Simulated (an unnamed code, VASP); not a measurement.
# Cross-check of Si3GeO8 (amorphous 75SiO2-25GeO2 (mol %)) between VASP and the unnamed code, part 2 of 2

Aim: how closely do two programs agree when they are given the same cell, functional and k mesh? Of the first pair: The structure shown is the start of the unnamed-code relaxation below; VASP solves that cell, so the two are compared at the walk's first step.

VASP 6.6.1 and the unnamed code.

So far. Step 3 (VASP: single point, PBE, start cell, pair 1): The run ends at a pressure of 3.89 GPa, with forces up to 3.6 eV/Å.

## Step 6: VASP: single point, PBE, relaxed cell, pair 2

Level of this step: PBE; plane waves and PAW (Si, Ge_d, O) (VASP).

The same cell, functional, mesh and smearing now go to VASP, with its own data sets.

Contents of INCAR:

```
SYSTEM = Si3GeO8
PREC = Accurate
ENCUT = 600
EDIFF = 1E-06
NELM = 120
ISMEAR = 0
SIGMA = 0.05
LREAL = Auto
ALGO = Normal
GGA = PE
NBANDS = 368
LORBIT = 11
LWAVE = .FALSE.
LCHARG = .FALSE.
ISIF = 2
LASPH = .TRUE.
GGA_COMPAT = .FALSE.
EFERMI = MIDGAP
NCORE = 2
```

Contents of POSCAR:

```
Si3GeO8
1.0
   10.8533430000      0.0025520000      0.1751180000
    0.0025520000     11.3346240000     -0.1113790000
    0.1751180000     -0.1113790000     11.5382570000
Si Ge O
24 8 64
Direct
    0.1185400000      0.8220200000      0.6039200000
    0.6364800000      0.4843100000      0.9533200000
    0.3339700000      0.2059300000      0.0513300000
    0.2779400000      0.6917500000      0.0009000000
    0.8754000000      0.6071600000      0.3247300000
    0.4517000000      0.9548500000      0.6069300000
    0.5779800000      0.2815200000      0.3769100000
    0.1055400000      0.1989200000      0.3681200000
    0.7157600000      0.8848400000      0.8986700000
    0.9737000000      0.0046800000      0.2059500000
    0.0378000000      0.7482500000      0.1557300000
    0.2725800000      0.4081600000      0.6814100000
    0.8565700000      0.3541900000      0.4244100000
    0.0505400000      0.1486800000      0.9896200000
    0.5250000000      0.4051900000      0.6205300000
    0.6613300000      0.6444200000      0.1798600000
    0.3292600000      0.3634700000      0.2576500000
    0.4533900000      0.8164600000      0.8241700000
    0.7353700000      0.9991100000      0.6599500000
    0.2595600000      0.1533900000      0.5827200000
    0.0671200000      0.0657400000      0.7285100000
    0.3247200000      0.8598000000      0.4093500000
    0.4396100000      0.3348700000      0.8556400000
    0.7164200000      0.9207000000      0.1565400000
    0.3799500000      0.6301700000      0.2393400000
    0.8776500000      0.3704900000      0.9378000000
    0.8991700000      0.6649600000      0.9277700000
    0.6453800000      0.6221700000      0.7173400000
    0.8593200000      0.2429300000      0.6708400000
    0.1415100000      0.6247200000      0.7716100000
[... 60 atom lines left out ...]
    0.9452400000      0.7495400000      0.0475900000
    0.1967900000      0.1668500000      0.0120100000
    0.3461900000      0.7938400000      0.9241100000
    0.5417500000      0.3153400000      0.5111600000
    0.2079300000      0.1091600000      0.7081900000
    0.6265800000      0.5106300000      0.6106800000
```

Contents of KPOINTS:

```
Automatic mesh
0
Gamma
1 1 1
0 0 0
```

The projector-augmented-wave data sets are Si, Ge_d and O (PBE family, release 64).

Command:

```console
mpirun -np 8 vasp_gam
```

Output:

```text
[... set-up lines as in an earlier step ...]
 entering main loop
       N       E                     dE             d eps       ncg     rms          rms(c)
DAV:   1     0.156533280597E+05    0.15653E+05   -0.25340E+05  1056   0.291E+03
DAV:   2     0.247919600246E+04   -0.13174E+05   -0.12279E+05   888   0.932E+02
DAV:   3    -0.500809313661E+03   -0.29800E+04   -0.28521E+04   832   0.316E+02
DAV:   4    -0.802090102876E+03   -0.30128E+03   -0.29640E+03   872   0.118E+02
[...]
DAV:  17    -0.716316145632E+03    0.16990E-05   -0.78941E-06   880   0.919E-03    0.599E-03
DAV:  18    -0.716316144625E+03    0.10075E-05   -0.12086E-06   624   0.669E-03    0.289E-03
DAV:  19    -0.716316144431E+03    0.19372E-06   -0.18501E-06   592   0.668E-03
   1 F= -.71631614E+03 E0= -.71631614E+03  d E =0.000000E+00
```

From OUTCAR (step 6):

```text
  Total       -2.2453791     -2.0475594     -1.7065492      0.0714671     -0.1580958      0.1464950
  in kB       -2.5353448     -2.3119789     -1.9269310      0.0806962     -0.1785121      0.1654133
  external PRESSURE =      -2.2580849 kB  Pullay stress =       0.0000000 kB

 POSITION                                       TOTAL-FORCE (eV/Angst)
 -----------------------------------------------------------------------------------
[...]
8.48006      8.38745     10.38120         0.042874     -0.039284      0.012382
      0.39768      9.89163      2.48641        -0.004489     -0.007492     -0.003451
      0.04911      7.31392      2.82563        -0.006544      0.002107     -0.003094
      4.28778      1.25033      1.65049         0.036526     -0.016089      0.062970
      7.95108      3.53736      4.22433        -0.000702      0.001186      0.013161
      5.89629      7.17158      3.08460        -0.069983     -0.000482     -0.005235
      3.80389     11.01344      3.71458         0.049734      0.036467     -0.026911
      3.41384      4.06006      9.39179        -0.010716     -0.005123      0.005065
     10.71432      3.09213      4.69315         0.002302     -0.003306      0.000446
      8.92816      8.06264      4.75468         0.008095      0.032632      0.059357
      8.08142     10.79666      0.25877         0.001319     -0.004465      0.007638
      4.40241     10.15673      8.37443        -0.001544     -0.001141      0.003018
      8.10061      1.55472      7.76870         0.049127      0.050932      0.007105
[...]
-----------------------------------------------------------------------------------
    total drift:                                0.013958     -0.004120     -0.027989

  FREE ENERGIE OF THE ION-ELECTRON SYSTEM (eV)
  ---------------------------------------------------
  free  energy   TOTEN  =      -716.3161444310 eV

  energy  without entropy=     -716.3161444310  energy(sigma->0) =     -716.31614443

[... 1 part as in an earlier step ...]

[... 2 further parts left out ...]
[key lines of the parts left out:]
E-fermi :   2.0241
```

The run ends at a pressure of -0.23 GPa, with forces up to 0.100 eV/Å.

## Step 7: Side by side

What differs besides the data sets and the points named for the pairs above, as far as they apply: the cutoff is 420 eV in the unnamed code and 600 eV in VASP (PREC = Accurate, projectors in real space). Total energies have different zeros and are not compared.

The two programs side by side:

| quantity | unnamed code | VASP | difference |
| --- | --- | --- | --- |
| pressure (GPa) | -0.01 | -0.23 | +0.21 |
| gap on the k mesh (eV) | 4.132 | 4.114 | +0.019 |

Forces on 7 of the 96 atoms, those with the largest forces and the largest differences (eV/Å; atoms numbered as in POSCAR):

| atom | unnamed code x, y, z | VASP x, y, z |
| --- | --- | --- |
| Si15 | 0.011, -0.003, -0.005 | 0.045, -0.040, -0.042 |
| O39 | 0.001, 0.003, -0.002 | 0.037, -0.016, 0.063 |
| O55 | 0.002, -0.001, 0.000 | -0.074, 0.005, -0.012 |
| O67 | -0.006, 0.003, 0.004 | -0.066, 0.064, 0.039 |
| O70 | 0.001, 0.000, -0.005 | 0.011, -0.063, 0.063 |
| O81 | 0.000, -0.001, 0.000 | 0.038, -0.052, -0.046 |
| O91 | 0.000, 0.002, 0.001 | -0.027, -0.039, -0.063 |

The forces differ by 25 meV/Å r.m.s., where the r.m.s. force is 0.003 eV/Å in the unnamed code and 0.025 eV/Å in VASP: the atoms lie near their places of rest in the unnamed code, so a percentage would say little (all taken over all components). A gap on the mesh is an upper bound, since the band edges may lie between its points.

## Step 8: Outcome

```
r.m.s. force difference (single point, PBE, start cell, pair 1)   : 4.1 % of the r.m.s. force
r.m.s. force difference (single point, PBE, relaxed cell, pair 2) : 25 meV/Å
```

**Reading.** The r.m.s. force difference is 25 meV/Å (single point, PBE, relaxed cell, pair 2), beyond the 12 meV/Å picked in this series as the mark of a large difference. What causes the difference of the single point, PBE, start cell, pair 1 pair stays open here. What causes the difference of the single point, PBE, relaxed cell, pair 2 pair stays open here. How closely two codes agree says nothing of how well the functional describes the real material.

[Lines on the potential files, build, host, timing and source positions are cut from VASP's logs without a mark.]

[Logs are printed without paths, hosts, clocks, repeated set-up lines and the standing remarks that a program may print on its own settings, such as how far it seeks lower states.]

[Hosts, paths, dates, database ids (printed as entryN), source tags and the programs' standing remarks are cut or masked in the printed files.]

[VASP runs that did not converge can be left out without a line of their own.]
